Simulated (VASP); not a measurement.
VASP runs on Bi2TeSe2 (space group R-3m) share one base input (PBEsol GGA, plane waves, VASP's PBE PAW potentials (set 64)) and change the settings named in each case.

File KPOINTS:
```
Automatic mesh
0
Gamma
4 4 4
0 0 0
```

**POSCAR**
```
Bi2TeSe2
1
    2.1385350000     1.2346840000    10.5654600000
   -2.1385350000     1.2346840000    10.5654600000
    0.0000000000    -2.4693680000    10.5654600000
Bi Te Se
2 1 2
Direct
  0.4006230000   0.4006230000   0.4006230000
  0.5993770000   0.5993770000   0.5993770000
  0.0000000000   0.0000000000   0.0000000000
  0.7818070000   0.7818070000   0.7818070000
  0.2181930000   0.2181930000   0.2181930000
```

INCAR:
```
! general
SYSTEM   =  Bi2TeSe2
PREC     =  Accurate
ENCUT    =  300   ! plane-wave cut-off (eV)
LREAL    =  .FALSE.   ! projection in real space or not
LASPH    =  .TRUE.   ! aspherical one-centre terms

! electronic loop
EDIFF    =  1E-6   ! SCF stop (eV)
NELM     =  100
ALGO     =  Normal   ! blocked Davidson
LMAXMIX  =  4

! smearing
ISMEAR   =  0   ! Gaussian
SIGMA    =  0.01   ! width (eV)

! functional
GGA      =  PS   ! PBEsol

! ions
ISIF     =  2   ! forces and stress, cell fixed

! output
LWAVE    =  .FALSE.
LCHARG   =  .FALSE.
```

POTCAR, in this order: Bi_d Te Se (PBE.64 set). Program: vasp_std.

```json
[
 {"change": "base run", "E(σ→0) (eV/atom)": "-4.2433", "pressure (GPa)": "-2.60", "largest force (eV/Å)": "0.199", "gap on the mesh (eV)": "0.93"},
 {"change": "GGA removed, POTCAR Bi_d Te Se (LDA.64 set)", "E(σ→0) (eV/atom)": "___", "pressure (GPa)": "___", "largest force (eV/Å)": "___", "gap on the mesh (eV)": "___"},
 {"change": "GGA_COMPAT = .FALSE., LNONCOLLINEAR = .TRUE., LSORBIT = .TRUE., MAGMOM = 0.0 0.0 0.0 0.0 0.0 0.0 0.0 0.0 0.0 0.0 0.0 0.0 0.0 0.0 0.0, program vasp_ncl", "E(σ→0) (eV/atom)": "___", "pressure (GPa)": "___", "largest force (eV/Å)": "___", "gap on the mesh (eV)": "___"},
 {"change": "KPOINTS 6×6×6 Γ-centred mesh", "E(σ→0) (eV/atom)": "-4.2409", "pressure (GPa)": "-2.43", "largest force (eV/Å)": "0.169", "gap on the mesh (eV)": "0.87"}
]
```

Problem. Some entries are withheld; supply them.

Solution. 
- GGA removed, POTCAR Bi_d Te Se (LDA.64 set), E(σ→0) (eV/atom): -4.4873
- GGA removed, POTCAR Bi_d Te Se (LDA.64 set), pressure (GPa): -3.74
- GGA removed, POTCAR Bi_d Te Se (LDA.64 set), largest force (eV/Å): 0.277
- GGA removed, POTCAR Bi_d Te Se (LDA.64 set), gap on the mesh (eV): 0.88
- GGA_COMPAT = .FALSE., LNONCOLLINEAR = .TRUE., LSORBIT = .TRUE., MAGMOM = 0.0 0.0 0.0 0.0 0.0 0.0 0.0 0.0 0.0 0.0 0.0 0.0 0.0 0.0 0.0, program vasp_ncl, E(σ→0) (eV/atom): -4.5278
- GGA_COMPAT = .FALSE., LNONCOLLINEAR = .TRUE., LSORBIT = .TRUE., MAGMOM = 0.0 0.0 0.0 0.0 0.0 0.0 0.0 0.0 0.0 0.0 0.0 0.0 0.0 0.0 0.0, program vasp_ncl, pressure (GPa): -2.25
- GGA_COMPAT = .FALSE., LNONCOLLINEAR = .TRUE., LSORBIT = .TRUE., MAGMOM = 0.0 0.0 0.0 0.0 0.0 0.0 0.0 0.0 0.0 0.0 0.0 0.0 0.0 0.0 0.0, program vasp_ncl, largest force (eV/Å): 0.118
- GGA_COMPAT = .FALSE., LNONCOLLINEAR = .TRUE., LSORBIT = .TRUE., MAGMOM = 0.0 0.0 0.0 0.0 0.0 0.0 0.0 0.0 0.0 0.0 0.0 0.0 0.0 0.0 0.0, program vasp_ncl, gap on the mesh (eV): 0.25

Energies of different potentials or functionals have different zeros. At this cut-off the stress carries a Pulay error, which pulls relaxed volumes low.

The structure comes from a computed database's Bi2TeSe2 entry (R-3m); how it stands against other phases isn't given here. The cell was not relaxed at this level, forces remain on its atoms, and it may have been scaled.
